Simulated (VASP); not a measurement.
# SrB6 in VASP: a series of runs

The runs below take SrB6 through single point, relaxation of cell and atoms, with PBE+D3(BJ).

All numbers are computed with VASP 6.6.1; they aren't measurements. Logs are shortened: lines on timing, memory, paths and dates and some standing lists are left out, and cuts for length are marked.

## (1) The cell of the first run

Symmetry: P-31m, No. 162, trigonal system. The conventional cell has a = 4.702 Å, b = 4.702 Å, c = 3.955 Å, α = 90.00°, β = 90.00°, γ = 120.00°. Within 3.3 Å of Sr (site symmetry -3m) lie 12 B at 2.50 to 2.55 Å. B (site symmetry m) has 3 B at 1.57 Å within 2.1 Å.

## (2) Single point, PBE+D3(BJ)

INCAR reads:

```
SYSTEM = SrB6
  ALGO = Normal
  EDIFF = 1E-7
  ENCUT = 520
  GGA = PE
  ISIF = 2
  ISMEAR = 0
  IVDW = 12
  LASPH = .True.
  LCHARG = .False.
  LREAL = .False.
  LWAVE = .False.
  NBANDS = 23
  NELM = 100
  PREC = Accurate
  SIGMA = 0.1
```

KPOINTS reads:

```
k-points
0
Gamma
  6 6 4
  0 0 0
```

POSCAR reads:

```
SrB6
1.0
    4.7017983200      0.0000000000      0.0000000000
   -2.3508991600      4.0718767900      0.0000000000
    0.0000000000      0.0000000000      3.9546622100
Sr B
1 6
Direct
    0.0000000000      0.0000000000      0.5000000000
    0.6666666700      0.6666666700      0.9925164900
    0.3333333300      0.0000000000      0.9925164900
    0.0000000000      0.3333333300      0.9925164900
    0.0000000000      0.6666666700      0.0074835100
    0.6666666700      0.0000000000      0.0074835100
    0.3333333300      0.3333333300      0.0074835100
```

Potentials or basis: VASP PAW PBE potentials, release 64 (Sr_sv, B).

The run is started by

```
cat potpaw_PBE.64/Sr_sv/POTCAR potpaw_PBE.64/B/POTCAR > POTCAR
mpirun -np 1 vasp_std > vasp.out
```

OUTCAR:

```text
SYSTEM = SrB6
   EDIFF = 1E-7
   ENCUT = 520
   GGA = PE
   ISIF = 2
   ISMEAR = 0
   IVDW = 12
   LASPH = .True.
   LREAL = .False.
   NELM = 100
   PREC = Accurate
 IVDW          = 12

 ion  position               nearest neighbor table
   1  0.000  0.000  0.500-   3 2.50   6 2.50   4 2.50   5 2.50   2 2.50   7 2.50   6 2.55   3 2.55
                             7 2.55   2 2.55   5 2.55   4 2.55
   2  0.667  0.667  0.993-   5 1.57   6 1.57   7 1.57   1 2.50   1 2.55
   3  0.333  0.000  0.993-   5 1.57   7 1.57   6 1.57   1 2.50   1 2.55
   4  0.000  0.333  0.993-   7 1.57   6 1.57   5 1.57   1 2.50   1 2.55
   5  0.000  0.667  0.007-   2 1.57   3 1.57   4 1.57   1 2.50   1 2.55
   6  0.667  0.000  0.007-   2 1.57   4 1.57   3 1.57   1 2.50   1 2.55
   7  0.333  0.333  0.007-   4 1.57   3 1.57   2 1.57   1 2.50   1 2.55

  LATTYP: Found a hexagonal cell.
 ALAT       =     4.7017983200
 C/A-ratio  =     0.8410956704

  Lattice vectors:

 A1 = (   4.7017983200,   0.0000000000,   0.0000000000)
 A2 = (  -2.3508991600,   4.0718767900,   0.0000000000)
 A3 = (   0.0000000000,   0.0000000000,   3.9546622100)

Analysis of symmetry for initial positions (statically):
=====================================================================
 Subroutine PRICEL returns:
 Original cell was already a primitive cell.

 Routine SETGRP: Setting up the symmetry group for a
 hexagonal supercell.

 Subroutine GETGRP returns: Found 12 space group operations
 (whereof 12 operations were pure point group operations)
 out of a pool of 24 trial point group operations.

The static configuration has the point symmetry D_3d.

Analysis of symmetry for dynamics (positions and initial velocities):
=====================================================================
 Subroutine PRICEL returns:
 Original cell was already a primitive cell.

 Routine SETGRP: Setting up the symmetry group for a
 hexagonal supercell.

 Subroutine GETGRP returns: Found 12 space group operations
 (whereof 12 operations were pure point group operations)
 out of a pool of 24 trial point group operations.

The dynamic configuration has the point symmetry D_3d.

 Subroutine INISYM returns: Found 12 space group operations
 (whereof 12 operations are pure point group operations),
 and found     1 'primitive' translations

----------------------------------------------------------------------------------------

                                     Primitive cell

  volume of cell :      75.7126

  direct lattice vectors                    reciprocal lattice vectors
     4.701798320  0.000000000  0.000000000     0.212684580  0.122793499  0.000000000
    -2.350899160  4.071876790  0.000000000     0.000000000  0.245586999  0.000000000
     0.000000000  0.000000000  3.954662210     0.000000000  0.000000000  0.252866098

  length of vectors
     4.701798320  4.701798321  3.954662210     0.245586999  0.245586999  0.252866098

  position of ions in fractional coordinates (direct lattice)
     0.000000000  0.000000000  0.500000000
     0.666666670  0.666666670  0.992516490
     0.333333330  0.000000000  0.992516490
     1.000000000  0.333333330  0.992516490
     1.000000000  0.666666670  0.007483510
     0.666666670  0.000000000  0.007483510
     0.333333330  0.333333330  0.007483510

  ion indices of the primitive-cell ions
   primitive index   ion index
                 1           1
                 2           2
                 3           3
                 4           4
                 5           5
                 6           6
                 7           7

----------------------------------------------------------------------------------------

 KPOINTS: k-points

Automatic generation of k-mesh.
 Grid dimensions read from file:
 generate k-points for:    6    6    4

 Generating k-lattice:

  Cartesian coordinates                     Fractional coordinates (reciprocal lattice)
     0.035447430  0.020465583  0.000000000     0.166666667 -0.000000000  0.000000000
     0.000000000  0.040931166  0.000000000     0.000000000  0.166666667  0.000000000
     0.000000000  0.000000000  0.063216524     0.000000000  0.000000000  0.250000000

  Length of vectors
     0.040931166  0.040931166  0.063216524

  Shift w.r.t. Gamma in fractional coordinates (k-lattice)
     0.000000000  0.000000000  0.000000000

 Subroutine IBZKPT returns following result:
 ===========================================

 Found     24 irreducible k-points:

 Following reciprocal coordinates:
            Coordinates               Weight
  0.000000  0.000000  0.000000      1.000000
  0.166667 -0.000000  0.000000      6.000000
  0.333333  0.000000  0.000000      6.000000
  0.500000 -0.000000  0.000000      3.000000
  0.166667  0.166667  0.000000      6.000000
  0.333333  0.166667  0.000000     12.000000
[... 16 lines left out ...]
  0.333333  0.166667  0.500000     12.000000
  0.333333  0.333333  0.500000      2.000000
   k-points           NKPTS =     24   k-points in BZ     NKDIM =     24   number of bands    NBANDS=     23
   number of dos      NEDOS =    301   number of ions     NIONS =      7
   total plane-waves  NPLWV =  38880
   dimension x,y,z NGX =    36 NGY =   36 NGZ =   30
   dimension x,y,z NGXF=    72 NGYF=   72 NGZF=   60
   ions per type =               1   6
   NGX,Y,Z   is equivalent  to a cutoff of  12.73, 12.73, 12.61 a.u.
   NGXF,Y,Z  is equivalent  to a cutoff of  25.46, 25.46, 25.22 a.u.
 SYSTEM =  SrB6
   PREC   = accura    normal or accurate (medium, high low for compatibility)
   ISTART =      0    job   : 0-new  1-cont  2-samecut
   ICHARG =      2    charge: 1-file 2-atom 10-const
   ISPIN  =      1    spin polarized calculation?
   LNONCOLLINEAR =      F non collinear calculations
   LSORBIT =      F    spin-orbit coupling
   LASPH  =      T    aspherical Exc in radial PAW
   ENCUT  =  520.0 eV  38.22 Ry    6.18 a.u.   8.74  8.74  7.35*2*pi/ulx,y,z
   NELM   =    100;   NELMIN=  2; NELMDL= -5     # of ELM steps
   EDIFF  = 0.1E-06   stopping-criterion for ELM
   LREAL  =      F    real-space projection
   EDIFFG = 0.1E-05   stopping-criterion for IOM
   NSW    =      0    number of steps for IOM
   IBRION =     -1    ionic relax: 0-MD 1-quasi-New 2-CG
   NFREE  =      0    steps in history (QN), initial steepest desc. (CG)
   ISIF   =      2    stress and relaxation
   ISYM   =      2    0-nonsym 1-usesym 2-fastsym
   POTIM  = 0.5000    time-step for ionic-motion
   TEBEG  =    0.0;   TEEND  =   0.0 temperature during run
   PSTRESS=    0.0 pullay stress
   NELECT =      28.0000    total number of electrons
   NUPDOWN=      -1.0000    fix difference up-down
   EMIN   =  10.00;   EMAX   =-10.00  energy-range for DOS
   EFERMI =   0.00;   METHOD = LEGACY
   ISMEAR =     0;   SIGMA  =   0.10  broadening in eV -4-tet -1-fermi 0-gaus
   EFERMI_NEDOS =   21; number of points for ismear=-14 and -15
   IALGO  =     38    algorithm
   IMIX   =      4    mixing-type and parameters
     AMIX     =   0.40;   BMIX     =  1.00
     AMIX_MAG =   1.60;   BMIX_MAG =  1.00
  volume/ion in A,a.u.               =      10.82        72.99
  Fermi-wavevector in a.u.,A,eV,Ry     =   1.175091  2.220600 18.787453  1.380839
  Thomas-Fermi vector in A             =   2.311477
   LORBIT       =      0    0 simple, 1 ext, 2 COOP (PROOUT), +10 PAW based schemes
   GGA     = PE    functional components
   LHFCALC =     F    Hartree Fock is set to
   AEXX    =    0.0000 exact exchange contribution
   IVDW    =    12    specifies the selected vdW correction
   LEPSILON=     F    determine dielectric tensor
   LRPA    =     F    only Hartree local field effects (RPA)
 non-spin polarized calculation
 Gauss-broadening in eV      SIGMA  =   0.10
  energy-cutoff  :      520.00
  volume of cell :       75.71
 maximum number of plane-waves:      2056
   NGX = 17   NGY = 17   NGZ = 15

 number of electron      27.9999999 magnetization

 Free energy of the ion-electron system (eV)
  ---------------------------------------------------
  ext. energy  EPLUGINS =         0.00000000
  ---------------------------------------------------
  free energy    TOTEN  =       -34.47814646 eV

  energy without entropy =      -34.45155222  energy(sigma->0) =      -34.46484934

 E-fermi :   3.3424     XC(G=0): -10.2878

 val. band max:        3.3244830227   @ k =   0.1667   0.1667   0.2500
 cond. band min:       3.3474631635   @ k =   0.3333   0.1667   0.5000
 fundamental gap:      0.0229801408
 Fermi energy:         3.3423895216

 k-point     1 :       0.0000    0.0000    0.0000
  band No.  band energies     occupation
      1     -30.2459      2.00000
      2     -12.7809      2.00000
      3     -12.6538      2.00000
      4     -12.6538      2.00000
      5      -8.4188      2.00000
      6      -2.4999      2.00000
[... 15 lines left out ...]
     22      13.7514      0.00000
     23      13.7514      0.00000

 k-point     2 :       0.1667   -0.0000    0.0000
  band No.  band energies     occupation
      1     -30.2450      2.00000
      2     -12.7733      2.00000
      3     -12.6965      2.00000
      4     -12.6622      2.00000
      5      -8.2021      2.00000
      6      -3.8267      2.00000
[... 15 lines left out ...]
     22      12.8458      0.00000
     23      14.4987      0.00000

 k-point     3 :       0.3333    0.0000    0.0000
  band No.  band energies     occupation
      1     -30.2431      2.00000
      2     -12.7774      2.00000
      3     -12.7581      2.00000
      4     -12.6789      2.00000
      5      -7.6170      2.00000
      6      -5.2372      2.00000
[... 15 lines left out ...]
     22      11.0457      0.00000
     23      13.9525      0.00000
[... 495 lines left out ...]
 k-point    23 :       0.3333    0.1667    0.5000
  band No.  band energies     occupation
      1     -30.2103      2.00000
      2     -13.7000      2.00000
      3     -12.6146      2.00000
      4     -12.5645      2.00000
      5      -6.5571      2.00000
      6      -5.3935      2.00000
[... 15 lines left out ...]
     22      12.7294      0.00000
     23      13.3661      0.00000

 k-point    24 :       0.3333    0.3333    0.5000
  band No.  band energies     occupation
      1     -30.2099      2.00000
      2     -13.6883      2.00000
      3     -12.5975      2.00000
      4     -12.5975      2.00000
      5      -6.1181      2.00000
      6      -6.1181      2.00000
[... 15 lines left out ...]
     22      12.2612      0.00000
     23      13.2832      0.00000

------------------------ aborting loop because EDIFF is reached ----------------------------------------

 Edisp (eV)   -1.48998

 E8    (eV) :    -0.6012

  FORCE on cell =-STRESS in cart. coord.  units (eV):
  Direction    XX          YY          ZZ          XY          YZ          ZX
  --------------------------------------------------------------------------------------
  -------------------------------------------------------------------------------------
  Total      22.78054    22.78054    18.30362     0.00000     0.00000     0.00000
  in kB     482.06615   482.06615   387.32853     0.00000     0.00000     0.00000
  external pressure =      450.49 kB  Pullay stress =        0.00 kB

 VOLUME and BASIS-vectors are now :
 -----------------------------------------------------------------------------
  energy-cutoff  :      520.00
  volume of cell :       75.71
      direct lattice vectors                 reciprocal lattice vectors
     4.701798320  0.000000000  0.000000000     0.212684580  0.122793499  0.000000000
    -2.350899160  4.071876790  0.000000000     0.000000000  0.245586999  0.000000000
     0.000000000  0.000000000  3.954662210     0.000000000  0.000000000  0.252866098

 POSITION                                       TOTAL-FORCE (eV/Angst)
 -----------------------------------------------------------------------------------
      0.00000      0.00000      1.97733         0.000000     -0.000000      0.000000
      1.56727      2.71458      3.92507        -0.834840     -1.445985      0.323038
      1.56727      0.00000      3.92507         1.669679     -0.000000      0.323038
     -0.78363      1.35729      3.92507        -0.834840      1.445985      0.323038
     -1.56727      2.71458      0.02959         0.834840     -1.445985     -0.323038
      3.13453      0.00000      0.02959        -1.669679     -0.000000     -0.323038
      0.78363      1.35729      0.02959         0.834840      1.445985     -0.323038
 -----------------------------------------------------------------------------------
    total drift:                                0.000000     -0.000000     -0.000000

  FREE ENERGIE OF THE ION-ELECTRON SYSTEM (eV)
  ---------------------------------------------------
  free  energy   TOTEN  =       -35.9681220471 eV

  energy  without entropy=      -35.9415278037  energy(sigma->0) =      -35.95482493
```

Run time: 26 s. Hardware: 1 thread of Intel Xeon 6975P-C (Granite Rapids), shared host; peak memory 0.2 GiB.

What came out:

```yaml
Free_energy: -35.9681 eV
Pressure: 45.0 GPa
Largest_force: 1.701 eV/Å
Band_gap_on_the_k_mesh: zero (bands 14 and 15 overlap by 2.31 eV)
Dispersion_energy_per_atom: -0.213 eV
```

Forces on the atoms (eV/Å):
```
Sr   0.000  0.000  0.000
B   -0.835 -1.446  0.323
B    1.670  0.000  0.323
B   -0.835  1.446  0.323
B    0.835 -1.446 -0.323
B   -1.670  0.000 -0.323
B    0.835  1.446 -0.323
```

Stress tensor (GPa, compression positive):
```
48.21  0.00  0.00
 0.00 48.21  0.00
 0.00  0.00 38.73
```

Levels at points of the mesh, in eV from the Fermi level:
```
           k point  band 11  band 12  band 13  band 14  band 15  band 16  band 17  band 18
(0.00, 0.00, 0.00)    -4.91    -2.08     0.47     0.47     2.06     2.06     3.11     3.23
(0.50, 0.00, 0.00)    -1.66    -1.24    -1.19    -0.83    -0.57    -0.09     4.34     5.00
(0.00, 0.00, 0.50)    -4.65    -4.24     0.67     0.67     2.24     2.24     3.33     3.33
(0.50, 0.00, 0.50)    -1.93    -1.92    -1.73    -0.79    -0.75     0.96     1.62     4.22
```

Caveat: the k points lie up to 0.40 Å⁻¹ apart, too coarse for converged energies and pressures of a metal; forces of over 1 eV/Å act on the atoms, so gaps and moduli don't describe the material at rest.

[end of part 1 of 2]

The gap in the log of VASP goes by the Fermi energy; the results here count the filled bands.